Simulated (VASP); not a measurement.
Method: PBEsol GGA, VASP's PBE PAW potentials (set 64) (plane waves; VASP).

Input for VASP

**INCAR**
```
# general
SYSTEM   =  Ge
PREC     =  Accurate
ENCUT    =  500
LREAL    =  F
LASPH    =  T

# electronic loop
EDIFF    =  1E-6
NELM     =  100
ALGO     =  Normal
LMAXMIX  =  4

# smearing
ISMEAR   =  0
SIGMA    =  0.05

# functional
GGA      =  PS

# ions
IBRION   =  2
NSW      =  40
ISIF     =  3
EDIFFG   =  -0.02
PSTRESS  =  450

# output
LWAVE    =  F
LCHARG   =  F
```

POSCAR:
```
Ge
1
   -0.0000000000     2.6112177572     2.6112177572
    2.6112177572    -0.0000000000     2.6112177572
    2.6112177572     2.6112177572     0.0000000000
Ge
2
Direct
  0.0000000000   0.0000000000   0.0000000000
  0.2500000000   0.2500000000   0.2500000000
```

KPOINTS:
```
Automatic mesh
0
Gamma
9 9 9
0 0 0
```

POTCAR, in this order: Ge_d (PBE.64 set). Program: vasp_std.

What VASP printed:

File OSZICAR:
```
       N       E                     dE             d eps       ncg     rms          rms(c)
DAV:   1     0.150173415515E+03    0.15017E+03   -0.14854E+04  1340   0.444E+03
DAV:   2     0.838648590618E+01   -0.14179E+03   -0.13907E+03  1260   0.507E+02
DAV:   3    -0.893285358487E+01   -0.17319E+02   -0.17154E+02  1350   0.138E+02
DAV:   4    -0.940517217138E+01   -0.47232E+00   -0.47166E+00  1486   0.266E+01
DAV:   5    -0.941195761547E+01   -0.67854E-02   -0.67851E-02  1404   0.316E+00    0.453E+00
DAV:   6    -0.921426582635E+01    0.19769E+00   -0.67661E-02  1324   0.233E+00    0.259E+00
DAV:   7    -0.911744925864E+01    0.96817E-01   -0.14342E-01  1338   0.307E+00    0.189E-01
DAV:   8    -0.911858300621E+01   -0.11337E-02   -0.77840E-03  1380   0.101E+00    0.609E-02
DAV:   9    -0.911866343895E+01   -0.80433E-04   -0.21661E-04  1436   0.136E-01    0.215E-02
DAV:  10    -0.911865927064E+01    0.41683E-05   -0.15055E-05  1604   0.634E-02    0.520E-03
DAV:  11    -0.911865980682E+01   -0.53618E-06   -0.18173E-06  1054   0.101E-02
   1 F= 0.88274944E+00 E0= 0.88283359E+00  d E =0.882749E+00
       N       E                     dE             d eps       ncg     rms          rms(c)
DAV:   1    -0.264330129188E+02   -0.17314E+02   -0.19292E+02  1672   0.251E+02    0.297E+01
DAV:   2    -0.105560650015E+02    0.15877E+02   -0.29128E+01  1634   0.255E+02    0.126E+01
DAV:   3    -0.669824180352E+01    0.38578E+01   -0.34687E+00  1814   0.378E+01    0.502E+00
DAV:   4    -0.619756206330E+01    0.50068E+00   -0.37287E-01  1354   0.738E+00    0.209E+00
DAV:   5    -0.619171255322E+01    0.58495E-02   -0.25198E-02  1562   0.386E+00    0.672E-01
DAV:   6    -0.619139900587E+01    0.31355E-03   -0.15853E-03  1694   0.680E-01    0.346E-02
DAV:   7    -0.619136586419E+01    0.33142E-04   -0.17861E-04  1886   0.292E-01    0.796E-03
DAV:   8    -0.619136716162E+01   -0.12974E-05   -0.14387E-05  1696   0.554E-02    0.106E-03
DAV:   9    -0.619136727317E+01   -0.11155E-06   -0.23997E-07   770   0.828E-03
   2 F= 0.16300041E+01 E0= 0.16302171E+01  d E =0.747255E+00
       N       E                     dE             d eps       ncg     rms          rms(c)
DAV:   1    -0.181355874673E+02   -0.11944E+02   -0.16345E+02  1442   0.408E+02    0.177E+01
DAV:   2    -0.112950826271E+02    0.68405E+01   -0.93677E+00  1638   0.649E+01    0.935E+00
DAV:   3    -0.876548080495E+01    0.25296E+01   -0.57025E+00  1672   0.474E+01    0.166E+00
DAV:   4    -0.868042932961E+01    0.85051E-01   -0.34737E-01  1744   0.100E+01    0.111E+00
DAV:   5    -0.860963297394E+01    0.70796E-01   -0.12852E-01  1476   0.862E+00    0.352E-01
DAV:   6    -0.861039346044E+01   -0.76049E-03   -0.48566E-03  1428   0.812E-01    0.257E-01
DAV:   7    -0.861016497999E+01    0.22848E-03   -0.89580E-04  1612   0.765E-01    0.275E-02
DAV:   8    -0.861016353095E+01    0.14490E-05   -0.48636E-05  1882   0.110E-01    0.115E-02
DAV:   9    -0.861016345494E+01    0.76003E-07   -0.20401E-06  1000   0.269E-02
   3 F= 0.76684335E+00 E0= 0.76696722E+00  d E =-.115906E+00
       N       E                     dE             d eps       ncg     rms          rms(c)
DAV:   1    -0.858348017923E+01    0.26683E-01   -0.43475E-02  1656   0.494E+00    0.345E-01
DAV:   2    -0.858102871668E+01    0.24515E-02   -0.32570E-03  1618   0.142E+00    0.168E-01
DAV:   3    -0.858026108022E+01    0.76764E-03   -0.11723E-03  1654   0.737E-01    0.435E-02
DAV:   4    -0.858021169590E+01    0.49384E-04   -0.16154E-04  1612   0.288E-01    0.857E-03
DAV:   5    -0.858020890272E+01    0.27932E-05   -0.15504E-05  1412   0.930E-02    0.731E-03
DAV:   6    -0.858020921692E+01   -0.31420E-06   -0.88689E-07   722   0.215E-02
   4 F= 0.76635364E+00 E0= 0.76647465E+00  d E =-.116396E+00
       N       E                     dE             d eps       ncg     rms          rms(c)
DAV:   1    -0.856641562820E+01    0.13793E-01   -0.10004E-02  1656   0.238E+00    0.166E-01
DAV:   2    -0.856584897472E+01    0.56665E-03   -0.74932E-04  1618   0.683E-01    0.808E-02
DAV:   3    -0.856567295567E+01    0.17602E-03   -0.27189E-04  1654   0.355E-01    0.208E-02
DAV:   4    -0.856566305309E+01    0.99026E-05   -0.37972E-05  1612   0.139E-01    0.410E-03
DAV:   5    -0.856566222003E+01    0.83305E-06   -0.34981E-06   980   0.454E-02
   5 F= 0.76630806E+00 E0= 0.76642802E+00  d E =-.116441E+00
       N       E                     dE             d eps       ncg     rms          rms(c)
DAV:   1    -0.859610992572E+01   -0.30447E-01   -0.36635E-02  1656   0.457E+00    0.316E-01
DAV:   2    -0.859405703320E+01    0.20529E-02   -0.27342E-03  1618   0.130E+00    0.154E-01
DAV:   3    -0.859340283546E+01    0.65420E-03   -0.10049E-03  1652   0.680E-01    0.393E-02
DAV:   4    -0.859335136454E+01    0.51471E-04   -0.13785E-04  1612   0.267E-01    0.783E-03
DAV:   5    -0.859335033269E+01    0.10319E-05   -0.13660E-05  1368   0.876E-02    0.677E-03
DAV:   6    -0.859334983138E+01    0.50131E-06   -0.84046E-07   722   0.213E-02
   6 F= 0.76650212E+00 E0= 0.76662424E+00  d E =0.194064E-03
       N       E                     dE             d eps       ncg     rms          rms(c)
DAV:   1    -0.857240120671E+01    0.20949E-01   -0.24859E-02  1656   0.374E+00    0.261E-01
DAV:   2    -0.857099105399E+01    0.14102E-02   -0.18696E-03  1618   0.108E+00    0.128E-01
DAV:   3    -0.857055089406E+01    0.44016E-03   -0.67440E-04  1654   0.559E-01    0.328E-02
DAV:   4    -0.857052349408E+01    0.27400E-04   -0.92223E-05  1612   0.218E-01    0.653E-03
DAV:   5    -0.857052178019E+01    0.17139E-05   -0.88288E-06  1310   0.702E-02    0.551E-03
DAV:   6    -0.857052203497E+01   -0.25478E-06   -0.51526E-07   704   0.165E-02
   7 F= 0.76630942E+00 E0= 0.76642971E+00  d E =0.136608E-05
```

### OUTCAR
```
------------------------ aborting loop because EDIFF is reached ----------------------------------------
  FORCE on cell =-STRESS in cart. coord.  units (eV):
  Direction    XX          YY          ZZ          XY          YZ          ZX
  --------------------------------------------------------------------------------------
  Total        9.3255497      9.3255497      9.3255497      0.0000000      0.0000000     -0.0000000
  in kB      449.4562606    449.4562606    449.4562606      0.0000000      0.0000000     -0.0000000
  external PRESSURE =      -0.5437394 kB  Pullay stress =     450.0000000 kB
  volume of cell :       33.24
      direct lattice vectors                 reciprocal lattice vectors
     0.000000000  2.552050109  2.552050109    -0.195920918  0.195920918  0.195920918
     2.552050109  0.000000000  2.552050109     0.195920918 -0.195920918  0.195920918
     2.552050109  2.552050109  0.000000000     0.195920918  0.195920918 -0.195920918
 POSITION                                       TOTAL-FORCE (eV/Angst)
 -----------------------------------------------------------------------------------
      0.00000      0.00000      0.00000         0.000000      0.000000      0.000000
      1.27603      1.27603      1.27603        -0.000000     -0.000000     -0.000000
 -----------------------------------------------------------------------------------
    total drift:                                0.000000      0.000000      0.000000
  FREE ENERGIE OF THE ION-ELECTRON SYSTEM (eV)
  ---------------------------------------------------
  free  energy   TOTEN  =        -8.5705220350 eV

  energy  without entropy=       -8.5702814649  energy(sigma->0) =       -8.57040175
  enthalpy is  TOTEN    =         0.7663094249 eV   P V=        9.3368314599

 reached required accuracy - stopping structural energy minimisation
```
(Selected blocks of OUTCAR.)

CONTCAR:
```
Ge
   1.00000000000000
     0.0000000000000000    2.5520501091578836    2.5520501091578836
     2.5520501091578836    0.0000000000000000    2.5520501091578836
     2.5520501091578836    2.5520501091578836    0.0000000000000000
  Ge
     2
Direct
     0.0000000000000000    0.0000000000000000    0.0000000000000000
     0.2500000000000000    0.2500000000000000    0.2500000000000000
```

Energy and stress use the plane-wave basis of the starting cell.

The compound is Ge in the diamond structure. This run relaxes it under an external pressure of 45 GPa. Real germanium turns into denser, metallic phases well below this pressure, so the compressed diamond cell is hypothetical. Symmetry was kept, so distortions that lower it aren't found.
